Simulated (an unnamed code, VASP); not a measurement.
## SnS2: VASP beside the unnamed code

Aim: how closely do two programs agree when they are given the same cell, functional and k mesh? The structure shown is the start of the unnamed-code relaxation below; VASP solves that cell, so the two are compared at the walk's first step.

Method: plane waves, with VASP 6.6.1 beside it; PBE, in the unnamed code.

## Step 1: The starting structure

The cell holds 3 atoms: 1 Sn and 2 S. Its edges and angles: a = 3.670 Å, b = 3.670 Å, c = 29.504 Å, α = 90.0°, β = 90.0°, γ = 120.0°. Vacuum lies along c. The height across the vacuum is the one that the program set for its solve, not the one typed.

## Step 2: unnamed code: relaxation, PBE

The unnamed code runs on its PAW soft_1 files.

The two programs are compared at the cell with which this relaxation starts, whose forces are those of its first step.

Input file input.yaml:

```yaml
crystal:
  lattice:
    - [3.67, 0.0, 0.0]
    - [-1.835, 3.17831, 0.0]
    - [0.0, 0.0, 20.0]
  atoms:
    - { symbol: Sn, position: [0.0, 0.0, 0.5] }
    - { symbol: S, position: [0.333333, 0.666667, 0.5713] }
    - { symbol: S, position: [0.666667, 0.333333, 0.4287] }
  periodic: [true, true, false]
kpoints:
  mp_grid: { grid: [6, 6, 1] }
hamiltonian:
  xc: pbe
  pseudopotentials: { kind: paw, paw: { folder: soft_1 } }
scf:
  occupations: { method: gaussian, width: 0.1 }
output:
  forces: true
  stress: true
  eigenvalues: true
relax:
  adjacent_minimum: "off"
  f_tol: 0.05
  max_steps: 80
  cell: { stress_2d_tol: 0.02 }
```

The run is started by

```bash
dft run input.yaml --threads 4 --pin off --max-ram 16384MiB --backend cpu --events-out ev --progress --plain --runs-dir out
```

Numbers of over 12 decimals in the logs are rounded to 6 here.

What it wrote:

```text
Warning: crystal.periodic: the lattice vector that does not repeat stood 0.000° off the slab's normal, 20.000 Å along it as the deck builds it. The run solves the slab on a vector along the normal, 29.504 Å long, with every atom where it was (on the deck's vector they left 17.15 Å outside them, and the widest stretch free of ions among them is 1.43 Å). A fractional position that the run reports is one of the run's ce [...]
Warning: the atoms were moved onto the symmetric positions of the space group found under crystal.symmetry.tolerance 1.0e-5 (fractional; no operation is sought that the atoms, as they stand in a round, miss by more than twice it, and no atom is moved by as much as it), and the run uses the moved positions. Before a round's move an operation carried an atom to 3.67e-6 Å from where it should land, the largest such dist [...]
[...]
SCF iter   7: F=—  HF=-7829.549637 eV  |F-HF|=—  |Δ(HF+E_count)|=   1.86e-9  Δρ=1.00e-6  dr2=2.90e-9  ethr=1.73e-10  ⟨swp⟩=3.4  Hψ=279  notcnv=0
SCF iter   8: F=—  HF=-7829.549637 eV  |F-HF|=—  |Δ(HF+E_count)|=  5.82e-10  Δρ=2.27e-7  dr2=1.64e-10  ethr=1.11e-11  ⟨swp⟩=3.6  Hψ=245  notcnv=0
SCF iter   9: F=—  HF=-7829.549637 eV  |F-HF|=—  |Δ(HF+E_count)|=  6.73e-11  Δρ=4.60e-8  dr2=5.34e-12  ethr=1.00e-12  ⟨swp⟩=2.9  Hψ=226  notcnv=0
SCF iter  10: F=-7829.549637 eV  HF=-7829.549637 eV  |F-HF|=1.91e-11  |Δ(HF+E_count)|=  2.36e-11  Δρ=1.18e-8  dr2=3.80e-13  ethr=1.00e-12  ⟨swp⟩=12.7  Hψ=921  notcnv=0
SCF 3 converged in 10 iterations: F = -7829.549637 eV  dr2 = 3.80e-13
relax step   3: F+E_penalty+E_count = -7829.54963723 eV  Δ(F+E_penalty+E_count) = -4.753e-2 eV  max|allowed force component| = 2.728e-2 eV/Å  Δτ_max = 0.0571 Å  P = +0.168 N/m  Ω = 348.675 Å³  energy of the carried Pulay correction = -7.026e-5 eV  fix = [c, alpha, beta]  reactions: c +0.000 N/m  (10 SCF iters, accepted)
[...]
relax step   4: F+E_penalty+E_count = -7829.55003670 eV  Δ(F+E_penalty+E_count) = -3.995e-4 eV  max|allowed force component| = 4.125e-3 eV/Å  Δτ_max = 0.0043 Å  P = +0.062 N/m  Ω = 349.831 Å³  energy of the carried Pulay correction = -8.805e-5 eV  fix = [c, alpha, beta]  reactions: c +0.000 N/m  (5 SCF iters, dr2 threshold 4.25e-8 eV, accepted)
[...]
relax step   5: F+E_penalty+E_count = -7829.55007158 eV  Δ(F+E_penalty+E_count) = -3.488e-5 eV  max|allowed force component| = 6.015e-5 eV/Å  Δτ_max = 0.0013 Å  P = +0.007 N/m  Ω = 350.339 Å³  energy of the carried Pulay correction = -9.585e-5 eV  fix = [c, alpha, beta]  reactions: c +0.000 N/m  (5 SCF iters, dr2 threshold 5.90e-9 eV, accepted)
[...]
relax step   6: F+E_penalty+E_count = -7829.55016271 eV  Δ(F+E_penalty+E_count) = -9.113e-5 eV  max|allowed force component| = 7.525e-5 eV/Å  Δτ_max = 0.0000 Å  P = +0.007 N/m  Ω = 350.339 Å³  fix = [c, alpha, beta]  reactions: c +0.000 N/m  stress off target by 7.22e-3 N/m on what of the cell is left free  SCF on the basis re-selected at this cell (its energy is not comparable with the rows above)  (7 SCF iters)
basis re-selected at this cell: Δ(F+E_penalty+E_count) = -9.113e-5 eV, ΔP = +0.001 N/m vs the last step (what re-selecting the basis moved, of the pressure what is left beyond the Pulay correction that the steps carried, after the strain that the cell walked since its last selection, with what the two solves' SCF thresholds leave and, on support functions, any second-order correction that the steps lacked; it is no m [...]
SCF converged after 7 iterations
Free energy (F): -7829.550163 eV
Harris-Foulkes:  -7829.550163 eV  (|F-HF|=3.28e-10)
Internal energy: -7829.550163 eV  (E = F + TS)
E sigma→0 (E₀):  -7829.550163 eV
Fermi energy:    -6.040690 eV
--- Per-component energies (eV) ---
  E_band       = -458.762098
  E_kinetic    = 377.766918
  E_local      = -32601.423823  (includes V_loc(G=0)·N_el)
  E_nonlocal   = 214.175684
  E_hartree    = 16070.207362
  E_xc         = -301.754060
  E_vxc        = -243.284564  (∫ρ·V_xc dr)
  E_paw        = -5589.033921  (= ΣΔE_a)
  E_vpaw       = -346.411367  (= ΣTr[D̂ρ^β])
  E_aug_tail   = 0.000294  (compensation charges beyond the density's cutoff)
  E_ewald      = 14000.511384
  E_smearing   = -0.000000  (= −TS)
  E_closure    = -0.000000  (closes the sum)
  Σ components = -7829.550163   (vs F -7829.550163, Δ=0.00e0)
--- Forces (eV/Å), atoms counted from 1 ---
  atom   1  Sn     0.00000000    -0.00000000     0.00000000
  atom   2  S      0.00000000     0.00000000    -0.00007525
  atom   3  S      0.00000000    -0.00000000     0.00007525
  max |Σ_I F_I| component: 5.92e-31 eV/Å
--- 2D stress c σ (N/m, compression-positive) ---
        0.007220       0.000000      -0.000000
        0.000000       0.007220       0.000000
       -0.000000       0.000000       0.000000
  P = ½ c Tr σ = 0.0072 N/m
--- Band table (eV; the first three rows and the last of 7) ---
  k-point 0: bands = ["-27.5627", "-27.5627", "-27.5286", "-27.5050", "-27.5050", "-20.0722", "-18.3737", "-11.6230", "-7.5612", "-7.2996", "-7.2996", "-6.9312", "-6.9312", "-4.5194", "-3.0381", "-1.4299", "-1.4299"]
  k-point 1: bands = ["-27.5772", "-27.5497", "-27.5197", "-27.5120", "-27.5036", "-19.7825", "-18.1777", "-11.7685", "-8.8570", "-7.9350", "-7.8504", "-7.4443", "-6.8298", "-3.9784", "-2.1970", "-1.2163", "-0.8630"]
  k-point 2: bands = ["-27.6114", "-27.5355", "-27.5312", "-27.4913", "-27.4886", "-19.0034", "-17.8082", "-12.6855", "-10.3838", "-8.7290", "-8.6987", "-7.2662", "-6.9684", "-4.7672", "-1.9026", "-0.5574", "-0.2561"]
  k-point 6: bands = ["-27.5814", "-27.5814", "-27.5045", "-27.5045", "-27.4846", "-17.8438", "-17.8438", "-13.6214", "-10.2473", "-10.2473", "-9.8283", "-7.3889", "-7.3889", "-4.1684", "-0.6357", "-0.6357", "0.6394"]
--- Relaxed structure (5 steps of the walk, 4 accepted, 1 SCFs on fresh bases) ---
  F+E_penalty+E_count = -7829.55016271 eV   max|allowed force component| = 7.525e-5 eV/Å   (the final SCF, on the basis selected at the relaxed cell)
  cell:  # Å, volume = 350.3394 Å³
    - [3.702872, 0.0, 0]
    - [-1.851436, 3.206782, 0]
    - [0, 0, 29.504]
  atoms:
    - { symbol: Sn, position: [0, 0, 0.338937] }
    - { symbol: S, position: [0.333333, 0.666667, 0.389013] }
    - { symbol: S, position: [0.666667, 0.333333, 0.288861] }
```

Elapsed: 5.2 s, on 4 threads of Arm Neoverse V2, shared host; peak memory 0.55 GiB.

In the SCF lines HF is the Harris–Foulkes energy and dr2 the Hartree energy of the density residual, in eV; the loop may stop once dr2 is under the threshold and the program's other checks hold. Hψ counts applications of the Hamiltonian.

## Step 3: VASP: single point, PBE, start cell

The same cell, functional, mesh and smearing now go to VASP, with its own data sets.

Lines of VASP's logs that name or quote its potential files are left out.

Input file INCAR:

```
SYSTEM = SnS2
PREC = Accurate
ENCUT = 400
EDIFF = 1E-06
NELM = 120
ISMEAR = 0
SIGMA = 0.1
LREAL = .FALSE.
ALGO = Normal
GGA = PE
NBANDS = 19
LORBIT = 11
LWAVE = .FALSE.
LCHARG = .FALSE.
ISIF = 2
LDIPOL = .TRUE.
IDIPOL = 3
DIPOL = 0.5 0.5 0.339
LVHAR = .TRUE.
LASPH = .TRUE.
GGA_COMPAT = .FALSE.
EFERMI = MIDGAP
NELMDL = -8
KPAR = 2
```

Input file POSCAR:

```
SnS2
1.0
    3.6699980000      0.0000000000      0.0000000000
   -1.8349990000      3.1783120000      0.0000000000
    0.0000000000      0.0000000000     29.5040000000
Sn S
1 2
Direct
    0.0000000000      0.0000000000      0.3389370933
    0.3333332285      0.6666664569      0.3872695228
    0.6666666142      0.3333332285      0.2906046638
```

Input file KPOINTS:

```
Automatic mesh
0
Gamma
6 6 1
0 0 0
```

PAW data sets: Sn_d and S (PBE family, release 64).

The run is started by

```bash
mpirun -np 2 vasp_std
```

What it wrote:

```text
[banner, memory and clock lines left out]
running    2 mpi-ranks, on    1 nodes
 distrk:  each k-point on    1 cores,    2 groups
 distr:  one band on    1 cores,    1 groups

 POSCAR found type information on POSCAR SnS
 POSCAR found :  2 types and       3 ions
 LDA part: xc-table for (Slater+PW92), standard interpolation
 POSCAR, INCAR and KPOINTS ok, starting setup
 FFT: planning ... GRIDC
 FFT: planning ... GRID_SOFT
 FFT: planning ... GRID
 WAVECAR not read
 entering main loop
       N       E                     dE             d eps       ncg     rms          rms(c)
DAV:   1     0.169533053187E+03    0.16953E+03   -0.97116E+03   322   0.859E+02
DAV:   2     0.739620412333E+01   -0.16214E+03   -0.15750E+03   358   0.216E+02
DAV:   3    -0.129570157911E+02   -0.20353E+02   -0.20284E+02   318   0.892E+01
DAV:   4    -0.136992996012E+02   -0.74228E+00   -0.74139E+00   425   0.206E+01
DAV:   5    -0.137080499256E+02   -0.87503E-02   -0.87490E-02   392   0.215E+00
DAV:   6    -0.137084852518E+02   -0.43533E-03   -0.43532E-03   406   0.371E-01
DAV:   7    -0.137084886985E+02   -0.34467E-05   -0.34468E-05   403   0.350E-02
DAV:   8    -0.137084888674E+02   -0.16891E-06   -0.16897E-06   353   0.667E-03    0.872E+00
DAV:   9    -0.131933415606E+02    0.51515E+00   -0.10779E+00   405   0.114E+01    0.636E+00
DAV:  10    -0.131803123461E+02    0.13029E-01   -0.56088E-01   349   0.511E+00    0.966E-01
DAV:  11    -0.131599599171E+02    0.20352E-01   -0.10713E-01   378   0.328E+00    0.735E-01
DAV:  12    -0.131606317083E+02   -0.67179E-03   -0.62865E-03   296   0.501E-01    0.178E-01
DAV:  13    -0.131606387169E+02   -0.70087E-05   -0.81750E-04   377   0.311E-01    0.121E-01
DAV:  14    -0.131607134124E+02   -0.74695E-04   -0.15616E-04   309   0.822E-02    0.407E-02
[...]
DAV:  18    -0.131608478859E+02   -0.49852E-04   -0.47104E-06   243   0.148E-02    0.118E-02
DAV:  19    -0.131608710985E+02   -0.23213E-04   -0.24610E-06   276   0.827E-03    0.702E-03
DAV:  20    -0.131608773147E+02   -0.62162E-05   -0.44976E-07   302   0.478E-03    0.323E-03
DAV:  21    -0.131608807410E+02   -0.34263E-05   -0.77560E-08   271   0.169E-03    0.943E-04
DAV:  22    -0.131608840526E+02   -0.33116E-05   -0.37811E-08   285   0.818E-04    0.669E-04
DAV:  23    -0.131608855180E+02   -0.14654E-05   -0.12847E-08   248   0.552E-04    0.591E-04
DAV:  24    -0.131608866930E+02   -0.11750E-05   -0.23561E-08   266   0.719E-04    0.209E-04
DAV:  25    -0.131608869967E+02   -0.30374E-06   -0.22032E-09   241   0.506E-04
   1 F= -.13160887E+02 E0= -.13160887E+02  d E =-.722382E-35
```

OUTCAR, selected parts (step 3):

```text
ion  position               nearest neighbor table
   1  0.000  0.000  0.339-   2 2.55   3 2.55   3 2.55   2 2.55   2 2.55   3 2.55
   2  0.333  0.667  0.387-   1 2.55   1 2.55   1 2.55
   3  0.667  0.333  0.291-   1 2.55   1 2.55   1 2.55

  LATTYP: Found a hexagonal cell.
 ALAT       =     3.6699980000
 C/A-ratio  =     8.0392414383

 Subroutine GETGRP returns: Found 12 space group operations
 (whereof  6 operations were pure point group operations)

The static configuration has the point symmetry C_3v.
 The point group associated with its full space group is D_3d.

 Found      7 irreducible k-points:

   k-points           NKPTS =      7   k-points in BZ     NKDIM =      7   number of bands    NBANDS=     19

   dimension x,y,z NGX =    24 NGY =   24 NGZ =  192
   dimension x,y,z NGXF=    48 NGYF=   48 NGZF=  384

   ENCUT  =  400.0 eV  29.40 Ry    5.42 a.u.   5.98  5.98 48.11*2*pi/ulx,y,z

   NELECT =      26.0000    total number of electrons

 k-points in reciprocal lattice and weights: Automatic mesh
   0.00000000  0.00000000  0.00000000       0.028
   0.16666667  0.00000000  0.00000000       0.167
   0.33333333  0.00000000  0.00000000       0.167
   0.50000000  0.00000000  0.00000000       0.083
   0.16666667  0.16666667  0.00000000       0.167
   0.33333333  0.16666667  0.00000000       0.333
   0.33333333  0.33333333  0.00000000       0.056

 dipolmoment           0.000000      0.000000      0.000001 electrons x Angstroem

 average (electrostatic) potential at core
       1-110.8936       2 -94.8020       3 -94.8020

 E-fermi :  -3.7481

 k-point     1 :       0.0000    0.0000    0.0000
  band No.  band energies     occupation
    ...
      9      -5.2804      2.00000
     10      -5.1683      2.00000
     11      -5.1683      2.00000
     12      -4.7620      2.00000
     13      -4.7620      2.00000
     14      -2.0573      0.00000
     15      -0.8016      0.00000
     16       0.8531      0.00000
     17       0.8531      0.00000
     18       1.8431      0.00000
    ...

 k-point     2 :       0.1667    0.0000    0.0000
  band No.  band energies     occupation
    ...
      9      -6.8009      2.00000
     10      -5.8602      2.00000
     11      -5.6814      2.00000
     12      -5.1605      2.00000
     13      -4.6236      2.00000
     14      -1.5218      0.00000
     15       0.1105      0.00000
     16       1.1451      0.00000
     17       1.5009      0.00000
     18       2.0944      0.00000
    ...

 k-point     3 :       0.3333    0.0000    0.0000
  band No.  band energies     occupation
    ...
      9      -8.3259      2.00000
     10      -6.6735      2.00000
     11      -6.5434      2.00000
     12      -4.9975      2.00000
     13      -4.7453      2.00000
     14      -2.3771      0.00000
     15       0.4692      0.00000
     16       1.7998      0.00000
     17       2.2441      0.00000
     18       2.8268      0.00000
    ...

  Total        1.4842288      1.4842293      1.9321463      0.0000000     -0.0000000     -0.0000000
  in kB        6.9098431      6.9098452      8.9951276      0.0000000     -0.0000000     -0.0000000
  external PRESSURE =       7.6049386 kB  Pullay stress =       0.0000000 kB

  energy-cutoff  :      400.00
  volume of cell :      344.15
      direct lattice vectors                 reciprocal lattice vectors
     3.669998000  0.000000000  0.000000000     0.272479713  0.157316211  0.000000000
    -1.834999000  3.178312000  0.000000000     0.000000000  0.314632421  0.000000000
     0.000000000  0.000000000 29.504000000     0.000000000  0.000000000  0.033893709

 POSITION                                       TOTAL-FORCE (eV/Angst)
 -----------------------------------------------------------------------------------
      0.00000      0.00000     10.00000        -0.000000      0.000000      0.000000
      0.00000      2.11887     11.42600        -0.000000      0.000000      0.687093
      1.83500      1.05944      8.57400         0.000000     -0.000000     -0.687093
 -----------------------------------------------------------------------------------
    total drift:                                0.000000      0.000507      0.000108

  FREE ENERGIE OF THE ION-ELECTRON SYSTEM (eV)
  ---------------------------------------------------
  free  energy   TOTEN  =       -13.1608869967 eV

  energy  without entropy=      -13.1608869967  energy(sigma->0) =      -13.16088700

 vacuum level on the upper side and lower side of the slab         2.228         2.228

 total charge
# of ion       s       p       d       tot
------------------------------------------
    1        1.012   1.063  10.157  12.231
    2        1.361   2.357   0.000   3.718
    3        1.361   2.357   0.000   3.718
--------------------------------------------------
tot          3.734   5.776  10.157  19.667

[... 3 further parts left out ...]
```

The run ends at a pressure of 0.76 GPa, with forces up to 0.69 eV/Å.

## Step 4: Side by side

Known differences besides the potentials themselves: the unnamed code cuts the interaction across the vacuum, VASP repeats the sheet with a dipole correction (LDIPOL); the unnamed code takes its cutoff from its data sets, VASP runs at 400 eV. Total energies have different zeros and are not compared.

Forces (eV/Å; atoms numbered as in POSCAR):

```csv
atom,"unnamed code x, y, z","VASP x, y, z"
Sn1,"0.000, 0.000, 0.000","0.000, 0.000, 0.000"
S2,"0.000, 0.000, 0.691","0.000, 0.000, 0.687"
S3,"0.000, 0.000, -0.691","0.000, 0.000, -0.687"
```

The forces differ by 1.7 meV/Å r.m.s., which is 0.5 % of the r.m.s. force of 0.324 eV/Å (both taken over all components). Where the cell holds vacuum, a pressure given here is an average over it and none of the material.

## Step 5: Summary of results

* r.m.s. force difference (single point, PBE, start cell): 0.53 % of the r.m.s. force

**Reading.** The r.m.s. force difference is 0.53 % of the r.m.s. force (single point, PBE, start cell), within the 3 % picked in this series as the mark of a large difference. How closely two codes agree says nothing of how well the functional describes the real material.

[Lines on the potential files, build, host, timing and source positions are cut from VASP's logs without a mark.]

[Logs are printed without paths, hosts, clocks, repeated set-up lines and the standing remarks that a program may print on its own settings, such as how far it seeks lower states.]

[Hosts, paths, dates, database ids (printed as entryN), source tags and the programs' standing remarks are cut or masked in the printed files.]

[VASP runs that did not converge can be left out without a line of their own.]
